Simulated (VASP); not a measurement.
# Ni5C2 in VASP: notebook

One slab, Ni5C2, is run at these levels: vdW-DF, vdW-DF2, optB88-vdW, optB86b-vdW, rev-vdW-DF2; tasks: single point.

Everything below comes from runs of VASP 6.6.1. Logs are shortened: lines on timing, memory, paths and dates and some standing lists are left out, and cuts for length are marked.

### Step 1. The structure

The cell holds a slab with vacuum, 7 atoms: a = 2.492 Å, b = 2.492 Å, c = 23.836 Å, α = 90.00°, β = 90.00°, γ = 120.00°.

The cell was built by a generator and needn't be a form met in nature.

### Step 2. Single point, vdW-DF, collinear spin, ferromagnetic start

INCAR reads:

```
SYSTEM = Ni5C2
PREC = Accurate ; ENCUT = 520
EDIFF = 1E-6 ; ISMEAR = -1
SIGMA = 0.05 ; LREAL = .FALSE.
LASPH = .TRUE. ; NELM = 120
ALGO = Normal ; ISIF = 2
LWAVE = .FALSE. ; LCHARG = .FALSE.
ISPIN = 2 ; MAGMOM = 1 1 1 1 1 0 0
LORBIT = 11 ; LMAXMIX = 4
GGA = RE ; LUSE_VDW = .TRUE.
AGGAC = 0.0 ; NBANDS = 42
```

KPOINTS reads:

```
regular mesh
0
G
  12 12 1
  0 0 0
```

POSCAR reads:

```
Ni5C2
1.0
    2.4920000000      0.0000000000      0.0000000000
   -1.2460000000      2.1581353062      0.0000000000
    0.0000000000      0.0000000000     23.8360000000
Ni C
5 2
Direct
    0.0000000000      0.0000000000      0.2726967612
    0.3333333333      0.6666666667      0.3580298708
    0.6666666667      0.3333333333      0.4433629804
    0.0000000000      0.0000000000      0.5286960899
    0.3333333333      0.6666666667      0.6140291995
    0.3333333333      0.6666666667      0.7273032388
    0.6666666667      0.3333333333      0.7273032388
```

Potentials or basis: VASP PAW PBE potentials, release 64 (Ni, C).

Started as:

```
cat potpaw_PBE.64/Ni/POTCAR potpaw_PBE.64/C/POTCAR > POTCAR
mpirun -np 1 vasp_std > vasp.out
```

OUTCAR:

```text
SYSTEM = Ni5C2
   PREC = Accurate
   ENCUT = 520
   EDIFF = 1E-6
   ISMEAR = -1
   LREAL = .FALSE.
   LASPH = .TRUE.
   NELM = 120
   ISIF = 2
   ISPIN = 2
   LORBIT = 11
   GGA = RE

 ion  position               nearest neighbor table
   1  0.000  0.000  0.273-   2 2.49   2 2.49   2 2.49
   2  0.333  0.667  0.358-   3 2.49   1 2.49   3 2.49   1 2.49   1 2.49   3 2.49
   3  0.667  0.333  0.443-   4 2.49   4 2.49   4 2.49   2 2.49   2 2.49   2 2.49
   4  0.000  0.000  0.529-   3 2.49   3 2.49   3 2.49   5 2.49   5 2.49   5 2.49
   5  0.333  0.667  0.614-   4 2.49   4 2.49   4 2.49
   6  0.333  0.667  0.727-   7 1.44   7 1.44   7 1.44
   7  0.667  0.333  0.727-   6 1.44   6 1.44   6 1.44

  LATTYP: Found a hexagonal cell.
 ALAT       =     2.4920000000
 C/A-ratio  =     9.5650080257

  Lattice vectors:

 A1 = (   2.4920000000,   0.0000000000,   0.0000000000)
 A2 = (  -1.2460000000,   2.1581353062,   0.0000000000)
 A3 = (   0.0000000000,   0.0000000000,  23.8360000000)

Analysis of symmetry for initial positions (statically):
=====================================================================
 Subroutine PRICEL returns:
 Original cell was already a primitive cell.

 Routine SETGRP: Setting up the symmetry group for a
 hexagonal supercell.

 Subroutine GETGRP returns: Found  6 space group operations
 (whereof  6 operations were pure point group operations)
 out of a pool of 24 trial point group operations.

The static configuration has the point symmetry C_3v.

Analysis of symmetry for dynamics (positions and initial velocities):
=====================================================================
 Subroutine PRICEL returns:
 Original cell was already a primitive cell.

 Routine SETGRP: Setting up the symmetry group for a
 hexagonal supercell.

 Subroutine GETGRP returns: Found  6 space group operations
 (whereof  6 operations were pure point group operations)
 out of a pool of 24 trial point group operations.

The dynamic configuration has the point symmetry C_3v.

Analysis of structural, dynamic, and magnetic symmetry:
=====================================================================
 Subroutine PRICEL returns:
 Original cell was already a primitive cell.

 Routine SETGRP: Setting up the symmetry group for a
 hexagonal supercell.

 Subroutine GETGRP returns: Found  6 space group operations
 (whereof  6 operations were pure point group operations)
 out of a pool of 24 trial point group operations.

The overall configuration has the point symmetry C_3v.

 Subroutine INISYM returns: Found  6 space group operations
 (whereof  6 operations are pure point group operations),
 and found     1 'primitive' translations

----------------------------------------------------------------------------------------

                                     Primitive cell

  volume of cell :     128.1918

  direct lattice vectors                    reciprocal lattice vectors
     2.492000000  0.000000000  0.000000000     0.401284109  0.231681488  0.000000000
    -1.246000000  2.158135306  0.000000000     0.000000000  0.463362977  0.000000000
     0.000000000  0.000000000 23.836000000     0.000000000  0.000000000  0.041953348

  length of vectors
     2.492000000  2.492000000 23.836000000     0.463362977  0.463362977  0.041953348

  position of ions in fractional coordinates (direct lattice)
     0.000000000  0.000000000  0.272696761
     0.333333333  0.666666667  0.358029871
     0.666666667  0.333333333  0.443362980
     0.000000000  0.000000000  0.528696090
     0.333333333  0.666666667  0.614029200
     0.333333333  0.666666667  0.727303239
     0.666666667  0.333333333  0.727303239

  ion indices of the primitive-cell ions
   primitive index   ion index
                 1           1
                 2           2
                 3           3
                 4           4
                 5           5
                 6           6
                 7           7

----------------------------------------------------------------------------------------
[... 47 lines left out ...]
[... 41 lines left out ...]

 Free energy of the ion-electron system (eV)
  ---------------------------------------------------
  ext. energy  EPLUGINS =         0.00000000
  ---------------------------------------------------
  free energy    TOTEN  =       -23.40942132 eV

  energy without entropy =      -23.33359090  energy(sigma->0) =      -23.37150611

 E-fermi :   2.7065     XC(G=0):  -7.8460

 val. band max:        2.6867604340   @ k =   0.1667   0.1667   0.0000
 cond. band min:       2.7133068567   @ k =   0.4167   0.1667   0.0000
 fundamental gap:      0.0265464227
 Fermi energy:         2.7064706757

 spin component 1

 k-point     1 :       0.0000    0.0000    0.0000
  band No.  band energies     occupation
      1     -17.1026      1.00000
      2      -5.9364      1.00000
      3      -5.6099      1.00000
      4      -4.7327      1.00000
      5      -3.4442      1.00000
      6      -2.3435      1.00000
[... 825 lines left out ...]
     40      10.8596      0.00000
     41      11.9635      0.00000
 Fermi energy:         2.7064706757

 spin component 2

 k-point     1 :       0.0000    0.0000    0.0000
  band No.  band energies     occupation
      1     -17.0985      1.00000
      2      -5.9653      1.00000
      3      -5.6310      1.00000
      4      -4.7722      1.00000
      5      -3.4421      1.00000
      6      -2.1716      1.00000
[... 825 lines left out ...]
     40      11.0317      0.00000
     41      12.1590      0.00000
 [bands above 41 left out]

------------------------ aborting loop because EDIFF is reached ----------------------------------------

  FORCE on cell =-STRESS in cart. coord.  units (eV):
  Direction    XX          YY          ZZ          XY          YZ          ZX
  --------------------------------------------------------------------------------------
  -------------------------------------------------------------------------------------
  Total        1.0170000      1.0170000      2.0796339      0.0000000     -0.0000000     -0.0000000
  in kB       12.7107580     12.7107580     25.9918610      0.0000000     -0.0000000     -0.0000000
  external PRESSURE =      17.1377923 kB  Pullay stress =       0.0000000 kB

 VOLUME and BASIS-vectors are now :
 -----------------------------------------------------------------------------
  energy-cutoff  :      520.00
  volume of cell :      128.19
      direct lattice vectors                 reciprocal lattice vectors
     2.492000000  0.000000000  0.000000000     0.401284109  0.231681488  0.000000000
    -1.246000000  2.158135306  0.000000000     0.000000000  0.463362977  0.000000000
     0.000000000  0.000000000 23.836000000     0.000000000  0.000000000  0.041953348

 POSITION                                       TOTAL-FORCE (eV/Angst)
 -----------------------------------------------------------------------------------
      0.00000      0.00000      6.50000         0.000000     -0.000000     -0.137162
     -0.00000      1.43876      8.53400         0.000000     -0.000000     -0.106157
      1.24600      0.71938     10.56800        -0.000000      0.000000      0.017789
      0.00000      0.00000     12.60200         0.000000     -0.000000      0.073291
     -0.00000      1.43876     14.63600         0.000000      0.000000     -0.054146
     -0.00000      1.43876     17.33600         0.000000     -0.000000      0.019556
      1.24600      0.71938     17.33600         0.000000     -0.000000      0.186829
 -----------------------------------------------------------------------------------
    total drift:                                0.000001     -0.000001      0.002251

  FREE ENERGIE OF THE ION-ELECTRON SYSTEM (eV)
  ---------------------------------------------------
  free  energy   TOTEN  =       -23.4094213244 eV

  energy  without entropy=      -23.3335909020  energy(sigma->0) =      -23.37150611

Total vdW correction in eV:     10.5904077

 total charge

# of ion       s       p       d       tot
------------------------------------------
    1        0.487   0.366   8.333   9.185
    2        0.491   0.479   8.345   9.314
    3        0.497   0.482   8.342   9.321
    4        0.490   0.480   8.343   9.313
    5        0.483   0.379   8.364   9.226
    6        0.859   1.769   0.000   2.628
    7        0.861   1.759   0.000   2.620
--------------------------------------------------
tot          4.167   5.714  41.727  51.608

 magnetization (x)

# of ion       s       p       d       tot
------------------------------------------
    1       -0.004  -0.021   0.699   0.674
    2       -0.008  -0.026   0.719   0.685
    3       -0.005  -0.024   0.694   0.665
    4       -0.008  -0.024   0.719   0.687
    5       -0.002  -0.021   0.671   0.648
    6       -0.000  -0.006   0.000  -0.006
    7        0.001   0.010   0.000   0.011
--------------------------------------------------
tot         -0.026  -0.113   3.502   3.363
```

Wall time 10 min (1 thread of AMD EPYC 9R14 (Zen 4), shared host); peak memory 0.74 GiB.

What came out:

```
Free energy                                           : -23.4094 eV
Largest force                                         : 0.187 eV/Å
Band gap on the k mesh                                : none (metal or under the smearing width)
Net moment                                            : 3.31 μB per cell
Site moments                                          : Ni +0.67, +0.69, +0.65; C -0.01, +0.01 μB
Valence electrons inside the program's atomic spheres : Ni 9.19, 9.31, 9.32, 9.23; C 2.63, 2.62
```

Forces in eV/Å, atoms in the order of the input:
```
Ni   0.000  0.000 -0.137
Ni   0.000  0.000 -0.106
Ni   0.000  0.000  0.018
Ni   0.000  0.000  0.073
Ni   0.000  0.000 -0.054
C    0.000  0.000  0.020
C    0.000  0.000  0.187
```

Levels at points of the mesh, in eV from the Fermi level:
Spin up:
```csv
k point,band 26,band 27,band 28,band 29,band 30,band 31,band 32,band 33,band 34,band 35
"(0.00, 0.00, 0.00)",-1.24,-1.24,-1.00,-1.00,-0.71,-0.71,-0.62,-0.62,-0.16,0.88
"(0.50, 0.00, 0.00)",-0.59,-0.54,-0.39,-0.39,0.35,1.09,1.84,2.41,2.70,2.82
```
Spin down:
```csv
k point,band 24,band 25,band 26,band 27,band 28,band 29
"(0.00, 0.00, 0.00)",-0.71,-0.71,-0.60,-0.60,-0.37,-0.37
"(0.50, 0.00, 0.00)",0.16,0.21,0.24,0.31,0.42,0.44
```

Caveat: the PAW data sets were made with another functional, which shifts forces and pressure a little.

### Step 3. Single point, vdW-DF2, collinear spin, ferromagnetic start

Edit INCAR of step 2 so:

```diff
@@ -9,3 +9,4 @@
 LORBIT = 11 ; LMAXMIX = 4
-GGA = RE ; LUSE_VDW = .TRUE.
-AGGAC = 0.0 ; NBANDS = 42
+GGA = ML ; LUSE_VDW = .TRUE.
+AGGAC = 0.0 ; ZAB_VDW = -1.8867
+NBANDS = 42
```

KPOINTS is that of step 2.

POSCAR is that of step 2.

Potentials or basis: VASP PAW PBE potentials, release 64 (Ni, C).

Started as:

```
cat potpaw_PBE.64/Ni/POTCAR potpaw_PBE.64/C/POTCAR > POTCAR
mpirun -np 1 vasp_std > vasp.out
```

Run time: 11 min. Hardware: 1 thread of AMD EPYC 9R14 (Zen 4), shared host; peak memory 0.74 GiB.

Results (log left out):

| Item | Value |
| --- | --- |
| Free energy | -24.5904 eV |
| Largest force | 0.338 eV/Å |
| Band gap on the k mesh | none (metal or under the smearing width) |
| Net moment | 3.16 μB per cell |
| Site moments | Ni +0.64, +0.65, +0.63, +0.62; C -0.01, +0.01 μB |
| Valence electrons inside the program's atomic spheres | Ni 9.21, 9.34, 9.35, 9.26; C 2.63 |

Forces in eV/Å, atoms in the order of the input:
```
Ni   0.000  0.000 -0.338
Ni   0.000  0.000 -0.095
Ni   0.000  0.000  0.019
Ni   0.000  0.000  0.057
Ni   0.000  0.000  0.005
C    0.000  0.000  0.066
C    0.000  0.000  0.286
```

Levels at points of the mesh, in eV from the Fermi level:
Spin up:
| k point | band 26 | band 27 | band 28 | band 29 | band 30 | band 31 | band 32 | band 33 | band 34 | band 35 |
| --- | --- | --- | --- | --- | --- | --- | --- | --- | --- | --- |
| (0.00, 0.00, 0.00) | -1.18 | -1.18 | -0.94 | -0.94 | -0.65 | -0.65 | -0.55 | -0.55 | -0.14 | 0.95 |
| (0.50, 0.00, 0.00) | -0.52 | -0.47 | -0.32 | -0.31 | 0.45 | 1.17 | 1.92 | 2.49 | 2.78 | 2.88 |
Spin down:
| k point | band 24 | band 25 | band 26 | band 27 | band 28 | band 29 |
| --- | --- | --- | --- | --- | --- | --- |
| (0.00, 0.00, 0.00) | -0.74 | -0.74 | -0.62 | -0.62 | -0.39 | -0.39 |
| (0.50, 0.00, 0.00) | 0.14 | 0.20 | 0.24 | 0.30 | 0.41 | 0.43 |

Caveat: the PAW data sets were made with another functional, which shifts forces and pressure a little.

### Step 4. Single point, optB88-vdW, collinear spin, ferromagnetic start

Edit INCAR of step 3 so:

```diff
@@ -9,4 +9,4 @@
 LORBIT = 11 ; LMAXMIX = 4
-GGA = ML ; LUSE_VDW = .TRUE.
-AGGAC = 0.0 ; ZAB_VDW = -1.8867
-NBANDS = 42
+GGA = BO ; LUSE_VDW = .TRUE.
+AGGAC = 0.0 ; PARAM1 = 0.1833333333
+PARAM2 = 0.22 ; NBANDS = 42
```

KPOINTS is that of step 3.

POSCAR is that of step 3.

Started as:

```
cat potpaw_PBE.64/Ni/POTCAR potpaw_PBE.64/C/POTCAR > POTCAR
mpirun -np 1 vasp_std > vasp.out
```

Wall time 12 min (1 thread of AMD EPYC 9R14 (Zen 4), shared host); peak memory 0.74 GiB.

Results (log left out):

```
Free energy                                           : -27.9366 eV
Largest force                                         : 0.215 eV/Å
Band gap on the k mesh                                : none (metal or under the smearing width)
Net moment                                            : 3.27 μB per cell
Site moments                                          : Ni +0.66, +0.68, +0.64; C -0.01, +0.01 μB
Valence electrons inside the program's atomic spheres : Ni 9.19, 9.32, 9.33, 9.23; C 2.62, 2.61
```

Forces in eV/Å, atoms in the order of the input:
```
Ni   0.000  0.000  0.180
Ni   0.000  0.000 -0.101
Ni   0.000  0.000  0.021
Ni   0.000  0.000  0.070
Ni   0.000  0.000 -0.215
C    0.000  0.000 -0.070
C    0.000  0.000  0.115
```

Levels at points of the mesh, in eV from the Fermi level:
Spin up:
```tsv
k point	band 26	band 27	band 28	band 29	band 30	band 31	band 32	band 33	band 34	band 35
(0.00, 0.00, 0.00)	-1.22	-1.22	-0.97	-0.97	-0.68	-0.68	-0.59	-0.59	-0.16	0.88
(0.50, 0.00, 0.00)	-0.56	-0.51	-0.36	-0.35	0.34	1.09	1.84	2.40	2.67	2.80
```
Spin down:
```tsv
k point	band 23	band 24	band 25	band 26	band 27	band 28	band 29	band 30
(0.00, 0.00, 0.00)	-1.34	-0.69	-0.69	-0.59	-0.59	-0.35	-0.35	-0.04
(0.50, 0.00, 0.00)	0.01	0.16	0.21	0.22	0.30	0.41	0.43	0.46
```

Caveat: the PAW data sets were made with another functional, which shifts forces and pressure a little.

### Step 5. Single point, optB86b-vdW, collinear spin, ferromagnetic start

Edit INCAR of step 4 so:

```diff
@@ -9,4 +9,4 @@
 LORBIT = 11 ; LMAXMIX = 4
-GGA = BO ; LUSE_VDW = .TRUE.
-AGGAC = 0.0 ; PARAM1 = 0.1833333333
-PARAM2 = 0.22 ; NBANDS = 42
+GGA = MK ; LUSE_VDW = .TRUE.
+AGGAC = 0.0 ; PARAM1 = 0.1234
+PARAM2 = 1.0 ; NBANDS = 42
```

KPOINTS is that of step 4.

POSCAR is that of step 4.

Started as:

```
cat potpaw_PBE.64/Ni/POTCAR potpaw_PBE.64/C/POTCAR > POTCAR
mpirun -np 1 vasp_std > vasp.out
```

Wall time 9.8 min (1 thread of AMD EPYC 9R14 (Zen 4), shared host); peak memory 0.74 GiB.

Results (log left out):

| Property | Result |
| --- | --- |
| Free energy | -29.1828 eV |
| Largest force | 0.318 eV/Å |
| Band gap on the k mesh | none (metal or under the smearing width) |
| Net moment | 3.35 μB per cell |
| Site moments | Ni +0.68, +0.69, +0.67, +0.70, +0.65; C -0.01, +0.01 μB |
| Valence electrons inside the program's atomic spheres | Ni 9.18, 9.30, 9.31, 9.21; C 2.61, 2.60 |

Forces on the atoms (eV/Å):
```
Ni   0.000  0.000  0.318
Ni   0.000  0.000 -0.112
Ni   0.000  0.000  0.020
Ni   0.000  0.000  0.083
Ni   0.000  0.000 -0.272
C    0.000  0.000 -0.101
C    0.000  0.000  0.064
```

Levels at points of the mesh, in eV from the Fermi level:
Spin up:
```
           k point  band 27  band 28  band 29  band 30  band 31  band 32  band 33  band 34  band 35  band 36
(0.00, 0.00, 0.00)    -1.24    -1.00    -1.00    -0.71    -0.71    -0.61    -0.61    -0.19     0.82     3.31
(0.50, 0.00, 0.00)    -0.53    -0.38    -0.38     0.26     1.05     1.79     2.34     2.60     2.75     5.91
```
Spin down:
```csv
k point,band 24,band 25,band 26,band 27,band 28,band 29
"(0.00, 0.00, 0.00)",-0.67,-0.67,-0.57,-0.57,-0.34,-0.34
"(0.50, 0.00, 0.00)",0.16,0.21,0.21,0.30,0.40,0.41
```

Caveat: the PAW data sets were made with another functional, which shifts forces and pressure a little.

### Step 6. Single point, rev-vdW-DF2, collinear spin, ferromagnetic start

Edit INCAR of step 5 so:

```diff
@@ -11,2 +11,3 @@
 AGGAC = 0.0 ; PARAM1 = 0.1234
-PARAM2 = 1.0 ; NBANDS = 42
+PARAM2 = 0.711357 ; ZAB_VDW = -1.8867
+NBANDS = 42
```

KPOINTS is that of step 5.

POSCAR is that of step 5.

Potentials or basis: VASP PAW PBE potentials, release 64 (Ni, C).

Started as:

```
cat potpaw_PBE.64/Ni/POTCAR potpaw_PBE.64/C/POTCAR > POTCAR
mpirun -np 1 vasp_std > vasp.out
```

Wall time 10 min (1 thread of AMD EPYC 9R14 (Zen 4), shared host); peak memory 0.74 GiB.

The run converged. Its results:

```yaml
Free_energy: -30.8367 eV
Largest_force: 0.296 eV/Å
Band_gap_on_the_k_mesh: none (metal or under the smearing width)
Net_moment: 3.33 μB per cell
Site_moments: Ni +0.68, +0.69, +0.67, +0.65; C -0.01, +0.01 μB
Valence_electrons_inside_the_program's_atomic_spheres: Ni 9.18, 9.31, 9.22; C 2.61, 2.60
```

Forces on the atoms (eV/Å):
```
Ni   0.000  0.000  0.296
Ni   0.000  0.000 -0.109
Ni   0.000  0.000  0.020
Ni   0.000  0.000  0.080
Ni   0.000  0.000 -0.266
C    0.000  0.000 -0.097
C    0.000  0.000  0.075
```

Levels at points of the mesh, in eV from the Fermi level:
Spin up:
```tsv
k point	band 27	band 28	band 29	band 30	band 31	band 32	band 33	band 34	band 35	band 36
(0.00, 0.00, 0.00)	-1.23	-0.99	-0.99	-0.70	-0.70	-0.61	-0.61	-0.19	0.82	3.40
(0.50, 0.00, 0.00)	-0.52	-0.37	-0.37	0.27	1.06	1.80	2.35	2.61	2.75	5.92
```
Spin down:
| k point | band 23 | band 24 | band 25 | band 26 | band 27 | band 28 | band 29 | band 30 |
| --- | --- | --- | --- | --- | --- | --- | --- | --- |
| (0.00, 0.00, 0.00) | -1.34 | -0.67 | -0.67 | -0.57 | -0.57 | -0.34 | -0.34 | -0.07 |
| (0.50, 0.00, 0.00) | 0.03 | 0.16 | 0.21 | 0.21 | 0.30 | 0.41 | 0.41 | 0.43 |

Caveat: the PAW data sets were made with another functional, which shifts forces and pressure a little.

### Step 7. Overview

| level | gap on the mesh (eV) | moment (μB) | largest force (eV/Å) |
| --- | --- | --- | --- |
| vdW-DF | none | 3.31 | 0.19 |
| vdW-DF2 | none | 3.16 | 0.34 |
| optB88-vdW | none | 3.27 | 0.21 |
| optB86b-vdW | none | 3.35 | 0.32 |
| rev-vdW-DF2 | none | 3.33 | 0.30 |

Alike in all rows: task single point; potentials or basis VASP PAW PBE potentials, release 64 (Ni, C); spin collinear, ferromagnetic start; cell as given; k mesh 12 × 12 × 1; cutoff (eV) 520; smearing fermi-dirac 0.05 eV.

Every run on the cell as given and a fine mesh finds a metal.

Caveats: the PAW data sets were made with another functional, which shifts forces and pressure a little.

Total energies depend on the potentials used, so only differences within one code and one set of settings carry meaning.
